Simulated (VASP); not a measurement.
LaBi (distorted rocksalt): one LDA single-point calculation in two programs

```
CELL_PARAMETERS angstrom
-0.05480 3.39680 3.37140
3.26370 0.05580 3.26080
3.33860 3.36110 -0.01910
ATOMIC_POSITIONS crystal
La 0.00100 0.99390 0.01010
Bi 0.54420 0.44520 0.50340
```

Datasets and cutoffs are each program's own. VASP's cell holds 26 valence electrons and the unnamed code's 26. LDA means the Perdew–Zunger form with relativistic exchange in VASP and the Perdew–Wang form in the unnamed code. The unnamed code's stress includes a Pulay correction; VASP's doesn't.

Cutoffs: 520 eV in VASP, 420 eV in the unnamed code. k meshes: 6×6×6 and 6×6×6.

|  | VASP | unnamed code |
| --- | --- | --- |
| gap between bands v and c on the k mesh | -0.06 eV (bands overlap: a metal) | -0.06 eV (bands overlap: a metal) |
| least direct gap on the k mesh | 0.41 eV | 0.41 eV |
| pressure | -3.1 GPa | -3.1 GPa |
| largest force | 0.63 eV/Å | 0.62 eV/Å |

Forces (eV/Å), VASP:

```csv
atom,Fx,Fy,Fz
La,-0.555,0.296,0.014
Bi,0.555,-0.296,-0.014
```

unnamed code:

```tsv
atom	Fx	Fy	Fz
La	-0.550	0.292	0.014
Bi	0.550	-0.292	-0.014
```

Timing: the LDA single point behind this (2 atoms in its input) needed 61 s on one MPI rank of Intel Xeon 6975P-C. Command: `mpirun -np 1 vasp_std`. The host was shared, so the time is rough.
